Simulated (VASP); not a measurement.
These are r2SCAN meta-GGA, VASP's PBE PAW potentials (set 64) (plane waves; VASP 6.6.1) values and carry that method's errors.

Gaps are without spin-orbit coupling.

### Question
Order these relaxed crystals by band gap, smallest first: SrIF, P4/nmm (129); Mg3CdO4, Pm-3m (221); CaCl2, Pnnm (58); SrO, Fm-3m (225).

### Answer
Mg3CdO4, Pm-3m (221) (1.82 eV), SrO, Fm-3m (225) (3.75 eV), SrIF, P4/nmm (129) (5.07 eV), CaCl2, Pnnm (58) (6.02 eV)
